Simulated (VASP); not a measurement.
Calculation: PBE GGA with spin-orbit coupling, VASP's PBE PAW potentials (set 64) (plane waves; VASP).

Input for VASP

File KPOINTS:
```
Automatic mesh
0
Gamma
7 7 7
0 0 0
```

**POSCAR**
```
SrVO3
3.9691560
  1.0000000000   0.0000000000   0.0000000000
  0.0000000000   1.0000000000   0.0000000000
  0.0000000000   0.0000000000   1.0000000000
Sr V O
1 1 3
Direct
  0.0000000000   0.0000000000   0.0000000000
  0.5000000000   0.5000000000   0.5000000000
  0.5000000000   0.0000000000   0.5000000000
  0.0000000000   0.5000000000   0.5000000000
  0.5000000000   0.5000000000   0.0000000000
```

### INCAR
```
ALGO  =  Normal
EDIFF  =  1E-6
ENCUT  =  400
GGA  =  PE
GGA_COMPAT  =  F
ISIF  =  2
ISMEAR  =  0
LASPH  =  T
LCHARG  =  F
LMAXMIX  =  4
LNONCOLLINEAR  =  T
LORBIT  =  11
LREAL  =  F
LSORBIT  =  T
LWAVE  =  F
NELM  =  100
PREC  =  Accurate
SIGMA  =  0.1
SYSTEM  =  SrVO3
```

POTCAR, in this order: Sr_sv V_sv O (PBE.64 set). Program: vasp_ncl. The INCAR's line for the spin-polarised start is left out here.

At this cut-off the stress carries a Pulay error, which pulls relaxed volumes low. The run has a spin-polarised start.

Question: What does the run give for the energy per atom (σ→0), pressure, band gap (on the k-mesh)?

Answer: 
```json
{
  "energy per atom (σ→0)": "-7.850 eV/atom",
  "band gap (on the k-mesh)": "none (metal, semimetal or under 0.01 eV)",
  "pressure": "-17.38 GPa"
}
```

OSZICAR:
```
...
DAV:  12    -0.392546810825E+02   -0.12165E-02   -0.79669E-03  6360   0.743E-01    0.385E-01
DAV:  13    -0.392535979775E+02    0.10831E-02   -0.14569E-03  5770   0.505E-01    0.121E-01
DAV:  14    -0.392535989778E+02   -0.10004E-05   -0.13440E-03  6444   0.291E-01    0.833E-02
DAV:  15    -0.392535376160E+02    0.61362E-04   -0.15570E-04  5414   0.138E-01    0.297E-02
DAV:  16    -0.392535378301E+02   -0.21408E-06   -0.15272E-05  6088   0.222E-02    0.218E-02
DAV:  17    -0.392535303470E+02    0.74831E-05   -0.11075E-05  5720   0.429E-02    0.117E-02
DAV:  18    -0.392535306094E+02   -0.26240E-06   -0.18302E-06  4590   0.109E-02
   1 F= -.39253531E+02 E0= -.39249026E+02  d E =-.900923E-02  mag=    -0.0000     0.0000     0.0245
```

The structure is the cubic perovskite of a computed database's SrVO3 entry with its cell scaled, and it is stretched here, hence the large negative pressure; how the phase stands against other phases isn't given here. The cell was not relaxed at this level. The run is one of a series of settings (GGA_COMPAT = .FALSE., ISPIN removed, LNONCOLLINEAR = .TRUE., LSORBIT = .TRUE., another spin-polarised start, program vasp_ncl against the base run), some of them coarse on purpose.
